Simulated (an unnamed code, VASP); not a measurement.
# Ga8SbAs7: VASP beside the unnamed code

Aim: how closely do two programs agree when they are given the same cell, functional and k mesh? The cell is taken from a series of runs on this material, whose earlier steps may have relaxed, scaled, displaced or heated it; both programs get it as it stands.

Program: the unnamed code. Level of theory: plane waves, with VASP 6.6.1 beside it; PBEsol. Results are calculated unless marked as measured.

### 1. The structure

Symmetry: F-43m, No. 216, cubic system. The conventional cell has a = 11.417 Å, b = 11.417 Å, c = 11.417 Å, α = 90.00°, β = 90.00°, γ = 90.00°. Sb has 4 Ga at 2.47 Å nearest. As has 4 Ga at 2.47 Å nearest. Nearest to As lie 4 Ga at 2.47 Å. Nearest to Ga lie 4 As at 2.47 Å. Nearest to Ga lie 3 As at 2.47 Å and 1 Sb at 2.47 Å. Farther neighbours are not listed.

### 2. VASP: relaxation of cell and atoms, PBEsol

The relaxed volume is the usual yardstick between codes: in a stiff, nearly cubic crystal its relative difference is about their pressure difference at one cell divided by the bulk modulus.

Lines of VASP's logs that name or quote its potential files are left out.

File INCAR:

```
SYSTEM = Ga8SbAs7
PREC = Accurate
ENCUT = 500
EDIFF = 1E-07
NELM = 120
ISMEAR = -1
SIGMA = 0.02
LREAL = .FALSE.
ALGO = Normal
GGA = PS
NBANDS = 89
LORBIT = 11
LWAVE = .FALSE.
LCHARG = .FALSE.
ISIF = 3
IBRION = 2
NSW = 80
EDIFFG = -0.005
LASPH = .TRUE.
GGA_COMPAT = .FALSE.
NELMIN = 4
KPAR = 4
```

File POSCAR:

```
Ga8SbAs7
1.0
    0.0000000000      5.7083750000      5.7083750000
    5.7083750000      0.0000000000      5.7083750000
    5.7083750000      5.7083750000      0.0000000000
Sb As Ga
1 7 8
Direct
    0.3750000000      0.3750000000      0.3750000000
    0.3750000000      0.3750000000      0.8750000000
    0.3750000000      0.8750000000      0.3750000000
    0.3750000000      0.8750000000      0.8750000000
    0.8750000000      0.3750000000      0.3750000000
    0.8750000000      0.3750000000      0.8750000000
    0.8750000000      0.8750000000      0.3750000000
    0.8750000000      0.8750000000      0.8750000000
    0.0000000000      0.0000000000      0.0000000000
    0.0000000000      0.0000000000      0.5000000000
    0.0000000000      0.5000000000      0.0000000000
    0.0000000000      0.5000000000      0.5000000000
    0.5000000000      0.0000000000      0.0000000000
    0.5000000000      0.0000000000      0.5000000000
    0.5000000000      0.5000000000      0.0000000000
    0.5000000000      0.5000000000      0.5000000000
```

File KPOINTS:

```
Automatic mesh
0
Gamma
4 4 4
0 0 0
```

The projector-augmented-wave data sets are Sb, As and Ga_d (PBE family, release 64).

Command:

```
$ mpirun -np 4 vasp_std
```

Numbers of over 12 decimals in the logs are rounded to 6 here.

The program printed:

```text
[banner, memory and clock lines left out]
running    4 mpi-ranks, on    1 nodes
 distrk:  each k-point on    1 cores,    4 groups
 distr:  one band on    1 cores,    1 groups

 POSCAR found type information on POSCAR SbAsGa
 POSCAR found :  3 types and      16 ions
|                                                                             |
|               ----> ADVICE to this user running VASP <----                  |
|                                                                             |
|     You enforced a specific xc type in the INCAR file but a different       |
|     [... a line on the potential file left out ...]
|     I HOPE YOU KNOW WHAT YOU ARE DOING!                                     |
|                                                                             |

 LDA part: xc-table for (Slater+PW92), standard interpolation
 POSCAR, INCAR and KPOINTS ok, starting setup
 FFT: planning ... GRIDC
 FFT: planning ... GRID_SOFT
 FFT: planning ... GRID
 WAVECAR not read
 entering main loop
       N       E                     dE             d eps       ncg     rms          rms(c)
DAV:   1     0.147161860954E+04    0.14716E+04   -0.59805E+04  1600   0.221E+03
DAV:   2     0.252382243692E+03   -0.12192E+04   -0.11647E+04  1456   0.651E+02
DAV:   3    -0.431921210000E+02   -0.29557E+03   -0.27407E+03  1767   0.206E+02
DAV:   4    -0.710676953873E+02   -0.27876E+02   -0.27274E+02  1643   0.605E+01
DAV:   5    -0.727260289816E+02   -0.16583E+01   -0.16514E+01  1902   0.157E+01    0.878E+00
DAV:   6    -0.714857487874E+02    0.12403E+01   -0.22125E+00  1982   0.126E+01    0.505E+00
DAV:   7    -0.712590528056E+02    0.22670E+00   -0.12063E+00  1716   0.442E+00    0.135E+00
DAV:   8    -0.712524921860E+02    0.65606E-02   -0.22617E-01  1672   0.448E+00    0.363E-01
DAV:   9    -0.712543798202E+02   -0.18876E-02   -0.27627E-02  1863   0.250E+00    0.117E-01
DAV:  10    -0.712556271661E+02   -0.12473E-02   -0.11329E-02  1816   0.640E-01    0.757E-02
DAV:  11    -0.712560347709E+02   -0.40760E-03   -0.20795E-03  1598   0.425E-01    0.505E-02
DAV:  12    -0.712559938950E+02    0.40876E-04   -0.35228E-04  1632   0.244E-01    0.123E-02
DAV:  13    -0.712560017020E+02   -0.78070E-05   -0.15515E-04  2072   0.611E-02    0.108E-02
DAV:  14    -0.712560025279E+02   -0.82586E-06   -0.11726E-05  1616   0.448E-02    0.749E-03
DAV:  15    -0.712560021595E+02    0.36833E-06   -0.64059E-06  1750   0.323E-02    0.283E-03
DAV:  16    -0.712560022918E+02   -0.13228E-06   -0.22919E-06  1584   0.146E-02    0.298E-03
DAV:  17    -0.712560024761E+02   -0.18434E-06   -0.76588E-07  1448   0.662E-03    0.961E-04
DAV:  18    -0.712560025294E+02   -0.53304E-07   -0.20536E-07   888   0.660E-03
   1 F= -.71256003E+02 E0= -.71255996E+02  d E =-.712560E+02
[... from here on, the cycles between the ionic steps are left out ...]
   2 F= -.71476010E+02 E0= -.71475580E+02  d E =-.220007E+00
   3 F= -.71482810E+02 E0= -.71482133E+02  d E =-.226807E+00
   4 F= -.71495433E+02 E0= -.71495049E+02  d E =-.126230E-01
   5 F= -.71496128E+02 E0= -.71495684E+02  d E =-.133179E-01
   6 F= -.71496123E+02 E0= -.71495674E+02  d E =-.133128E-01
   7 F= -.71496670E+02 E0= -.71496195E+02  d E =-.547411E-03
   8 F= -.71496809E+02 E0= -.71496314E+02  d E =-.686628E-03
   9 F= -.71496810E+02 E0= -.71496314E+02  d E =-.687716E-03
 curvature:  -0.93 expect dE=-0.151E-04 dE for cont linesearch -0.420E-08
 trial: gam= 0.02671 g(F)=  0.531E-05 g(S)=  0.110E-04 ort = 0.186E-05 (trialstep = 0.116E+01)
 search vector abs. value=  0.170E-04
 bond charge predicted
       N       E                     dE             d eps       ncg     rms          rms(c)
DAV:   1    -0.714969463154E+02   -0.13593E-03   -0.35974E-03  1894   0.415E-01    0.731E-02
DAV:   2    -0.714968448945E+02    0.10142E-03   -0.51541E-04  1798   0.186E-01    0.330E-02
DAV:   3    -0.714968165253E+02    0.28369E-04   -0.65506E-05  2000   0.578E-02    0.724E-03
DAV:   4    -0.714968150579E+02    0.14674E-05   -0.19849E-05  1532   0.324E-02    0.332E-03
DAV:   5    -0.714968152309E+02   -0.17306E-06   -0.23908E-06  2328   0.953E-03    0.243E-03
DAV:   6    -0.714968153149E+02   -0.84026E-07   -0.15493E-07   921   0.252E-03
  10 F= -.71496815E+02 E0= -.71496326E+02  d E =-.497947E-05
 trial-energy change:   -0.000005  1 .order   -0.000003   -0.000019    0.000013
 step:   0.7854(harm=  0.6943)  dis= 0.00012  next Energy=   -71.496817 (dE=-0.701E-05)
 reached required accuracy - stopping structural energy minimisation
```

Hardware: 4 MPI ranks of Intel Xeon 6975P-C (Granite Rapids), shared host.

Parts of OUTCAR (step 2):

```text
ion  position               nearest neighbor table
   1  0.375  0.375  0.375-  12 2.47  14 2.47  15 2.47  16 2.47
   2  0.375  0.375  0.875-  11 2.47  13 2.47  15 2.47  16 2.47
   3  0.375  0.875  0.375-  10 2.47  13 2.47  14 2.47  16 2.47
   4  0.375  0.875  0.875-   9 2.47  13 2.47  14 2.47  15 2.47
   5  0.875  0.375  0.375-  10 2.47  11 2.47  12 2.47  16 2.47
   6  0.875  0.375  0.875-   9 2.47  11 2.47  12 2.47  15 2.47
   7  0.875  0.875  0.375-   9 2.47  10 2.47  12 2.47  14 2.47
   8  0.875  0.875  0.875-   9 2.47  10 2.47  11 2.47  13 2.47
   9  0.000  0.000  0.000-   4 2.47   6 2.47   7 2.47   8 2.47
  10  0.000  0.000  0.500-   3 2.47   5 2.47   7 2.47   8 2.47
  11  0.000  0.500  0.000-   2 2.47   5 2.47   6 2.47   8 2.47
  12  0.000  0.500  0.500-   1 2.47   5 2.47   6 2.47   7 2.47
  13  0.500  0.000  0.000-   2 2.47   3 2.47   4 2.47   8 2.47
  14  0.500  0.000  0.500-   1 2.47   3 2.47   4 2.47   7 2.47
  15  0.500  0.500  0.000-   1 2.47   2 2.47   4 2.47   6 2.47
  16  0.500  0.500  0.500-   1 2.47   2 2.47   3 2.47   5 2.47

  LATTYP: Found a face centered cubic cell.
 ALAT       =    11.4167500000

 Subroutine GETGRP returns: Found 24 space group operations
 (whereof  6 operations were pure point group operations)

The static configuration has the point symmetry C_3v.
 The point group associated with its full space group is T_d .

 Found      8 irreducible k-points:

   k-points           NKPTS =      8   k-points in BZ     NKDIM =      8   number of bands    NBANDS=     89

   dimension x,y,z NGX =    60 NGY =   60 NGZ =   60
   dimension x,y,z NGXF=   120 NGYF=  120 NGZF=  120

   ENCUT  =  500.0 eV  36.75 Ry    6.06 a.u.  14.72 14.72 14.72*2*pi/ulx,y,z

   NELECT =     144.0000    total number of electrons

 k-points in reciprocal lattice and weights: Automatic mesh
   0.00000000  0.00000000  0.00000000       0.016
   0.25000000  0.00000000  0.00000000       0.125
   0.50000000  0.00000000  0.00000000       0.062
   0.25000000  0.25000000  0.00000000       0.094
   0.50000000  0.25000000  0.00000000       0.375
  -0.25000000  0.25000000  0.00000000       0.188
   0.50000000  0.50000000  0.00000000       0.047
  -0.25000000  0.50000000  0.25000000       0.094

 average (electrostatic) potential at core
       1 -87.7223       2 -50.1842       3 -50.1842       4 -50.1842       5 -50.1842
       6 -50.1842       7 -50.1842       8 -50.2382       9 -66.2364      10 -66.2364
      11 -66.2364      12 -66.0829      13 -66.2364      14 -66.0829      15 -66.0829
      16 -66.0829

 E-fermi :   4.0251

 k-point     1 :       0.0000    0.0000    0.0000
  band No.  band energies     occupation
    ...
     69       2.9390      2.00000
     70       3.9807      1.80428
     71       3.9807      1.80428
     72       3.9807      1.80428
     73       4.0427      0.58719
     74       4.6118      0.00000
     75       4.6118      0.00000
     76       4.6118      0.00000
     77       4.9254      0.00000
     78       5.2649      0.00000
    ...

 k-point     2 :       0.2500    0.0000    0.0000
  band No.  band energies     occupation
    ...
     68       2.4482      2.00000
     69       2.9159      2.00000
     70       2.9159      2.00000
     71       3.7430      2.00000
     72       3.7430      2.00000
     73       4.7829      0.00000
     74       5.1573      0.00000
     75       5.4486      0.00000
     76       5.4486      0.00000
     77       5.4757      0.00000
    ...

 k-point     3 :       0.5000    0.0000    0.0000
  band No.  band energies     occupation
    ...
     68       1.9953      2.00000
     69       3.0941      2.00000
     70       3.0941      2.00000
     71       3.4285      2.00000
     72       3.4285      2.00000
     73       4.9929      0.00000
     74       5.2375      0.00000
     75       5.8233      0.00000
     76       5.8637      0.00000
     77       5.8637      0.00000
    ...

  Total        0.0407392      0.0407392      0.0407392     -0.0000000     -0.0000000      0.0000000
  in kB        0.1741623      0.1741623      0.1741623     -0.0000000     -0.0000000      0.0000000
  external PRESSURE =       0.1741623 kB  Pullay stress =       0.0000000 kB

  energy-cutoff  :      500.00
  volume of cell :      374.77
      direct lattice vectors                 reciprocal lattice vectors
    -0.000000000  5.722420938  5.722420938    -0.087375606  0.087375606  0.087375606
     5.722420938  0.000000000  5.722420938     0.087375606 -0.087375606  0.087375606
     5.722420938  5.722420938  0.000000000     0.087375606  0.087375606 -0.087375606

 POSITION                                       TOTAL-FORCE (eV/Angst)
 -----------------------------------------------------------------------------------
      4.29182      4.29182      4.29182        -0.000000     -0.000000     -0.000000
      7.15303      7.15303      4.29176        -0.000000     -0.000000      0.000343
      7.15303      4.29176      7.15303        -0.000000      0.000343     -0.000000
     10.01429      7.15303      7.15303        -0.000343     -0.000000     -0.000000
      4.29176      7.15303      7.15303         0.000343     -0.000000     -0.000000
      7.15303     10.01429      7.15303        -0.000000     -0.000343     -0.000000
      7.15303      7.15303     10.01429        -0.000000     -0.000000     -0.000343
     10.01424     10.01424     10.01424        -0.000000     -0.000000     -0.000000
     11.44143     11.44143     11.44143        -0.000080     -0.000080     -0.000080
      8.58704      8.58704     11.44143         0.000080      0.000080     -0.000080
      8.58704     11.44143      8.58704         0.000080     -0.000080      0.000080
      5.77421      8.53184      8.53184         0.000896     -0.000896     -0.000896
     11.44143      8.58704      8.58704        -0.000080      0.000080      0.000080
      8.53184      5.77421      8.53184        -0.000896      0.000896     -0.000896
      8.53184      8.53184      5.77421        -0.000896     -0.000896      0.000896
      5.77421      5.77421      5.77421         0.000896      0.000896      0.000896
 -----------------------------------------------------------------------------------
    total drift:                                0.000002      0.000002      0.000002

  FREE ENERGIE OF THE ION-ELECTRON SYSTEM (eV)
  ---------------------------------------------------
  free  energy   TOTEN  =       -71.4968153149 eV

  energy  without entropy=      -71.4958361925  energy(sigma->0) =      -71.49632575

 reached required accuracy - stopping structural energy minimisation

 total charge
# of ion       s       p       d       tot
------------------------------------------
    1        1.121   1.422   0.031   2.574
    2        1.214   1.573   0.030   2.817
    3        1.214   1.573   0.030   2.817
    4        1.214   1.573   0.030   2.817
    5        1.214   1.573   0.030   2.817
    6        1.214   1.573   0.030   2.817
    7        1.214   1.573   0.030   2.817
    8        1.215   1.568   0.029   2.812
    9        0.884   0.765   9.988  11.637
   10        0.884   0.765   9.988  11.637
   11        0.884   0.765   9.988  11.637
   12        0.889   0.818   9.990  11.697
   13        0.884   0.765   9.988  11.637
   14        0.889   0.818   9.990  11.697
   15        0.889   0.818   9.990  11.697
   16        0.889   0.818   9.990  11.697
--------------------------------------------------
tot         16.715  18.758  80.152 115.625

[... 3 further parts left out ...]
```

The run keeps the 24 symmetry operations of its start, so it cannot find a distortion of lower symmetry.

[end of part 1 of 2]

[Lines on the potential files, build, host, timing and source positions are cut from VASP's logs without a mark.]

[Logs are printed without paths, hosts, clocks, repeated set-up lines and the standing remarks that a program may print on its own settings, such as how far it seeks lower states.]

[Hosts, paths, dates, database ids (printed as entryN), source tags and the programs' standing remarks are cut or masked in the printed files.]

[VASP runs that did not converge can be left out without a line of their own.]
